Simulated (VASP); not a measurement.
These are LDA (Ceperley-Alder, Perdew-Zunger) + U (Dudarev), VASP's LDA PAW potentials (set 64) (plane waves; VASP 6.6.1) values and carry that method's errors.

Input for VASP

### KPOINTS
```
Automatic mesh
0
Gamma
8 8 8
0 0 0
```

POSCAR:
```
TaS2
1
    1.6688150000     0.9634910000     6.3284130000
   -1.6688150000     0.9634910000     6.3284130000
    0.0000000000    -1.9269820000     6.3284130000
Ta S
1 2
Direct
  0.8332500000   0.8332500000   0.8332500000
  0.4181970000   0.4181970000   0.4181970000
  0.5815570000   0.5815570000   0.5815570000
```

### INCAR
```
SYSTEM  =  TaS2
PREC  =  Accurate; ENCUT  =  300; LREAL  =  .FALSE.
LASPH  =  .TRUE.
EDIFF  =  1E-6; NELM  =  100; ALGO  =  Normal
LMAXMIX  =  6
ISMEAR  =  -1; SIGMA  =  0.05
LDAUL  =  2 -1
LDAUU  =  4.0 0
LDAUJ  =  0 0
LDAU  =  .TRUE.; LDAUTYPE  =  2
ISIF  =  2
LWAVE  =  .FALSE.; LCHARG  =  .FALSE.
```

POTCAR, in this order: Ta_pv S (LDA.64 set). Program: vasp_std.

At this cut-off the stress carries a Pulay error, which pulls relaxed volumes low. Unless said otherwise, spin-orbit coupling is left out, though it shifts the bands of the heavy elements here.

Task: Predict the energy per atom (σ→0), pressure, band gap (on the k-mesh).

Result: 
```json
{
  "energy per atom (σ→0)": "-7.312 eV/atom",
  "band gap (on the k-mesh)": "none (metal, semimetal or under 0.01 eV)",
  "pressure": "-1.58 GPa"
}
```

### OSZICAR
```
...
DAV:   7    -0.219655563350E+02    0.14502E+00   -0.66926E-01  2301   0.555E+00    0.401E+00
DAV:   8    -0.219495450417E+02    0.16011E-01   -0.11627E-01  2721   0.225E+00    0.782E-01
DAV:   9    -0.219473345554E+02    0.22105E-02   -0.88087E-03  2374   0.679E-01    0.448E-01
DAV:  10    -0.219471023955E+02    0.23216E-03   -0.20793E-03  2650   0.324E-01    0.906E-02
DAV:  11    -0.219471045748E+02   -0.21793E-05   -0.16606E-04  2489   0.855E-02    0.320E-02
DAV:  12    -0.219471117206E+02   -0.71457E-05   -0.49739E-05  2629   0.491E-02    0.305E-02
DAV:  13    -0.219471112762E+02    0.44440E-06   -0.52364E-06  2524   0.150E-02
   1 F= -.21947111E+02 E0= -.21936285E+02  d E =-.216527E-01
```

The structure comes from a computed database's TaS2 entry (R3m); how it stands against other phases isn't given here. The cell was not relaxed at this level. The run is one of a series of settings (LDAU = .TRUE., LDAUJ = 0 0, LDAUL = 2 -1, LDAUTYPE = 2, LDAUU = 4.0 0 against the base run), some of them coarse on purpose. The electron count is odd and the run is not spin-polarised, which forces a metal. A gapless solution with U can be a metastable orbital state.
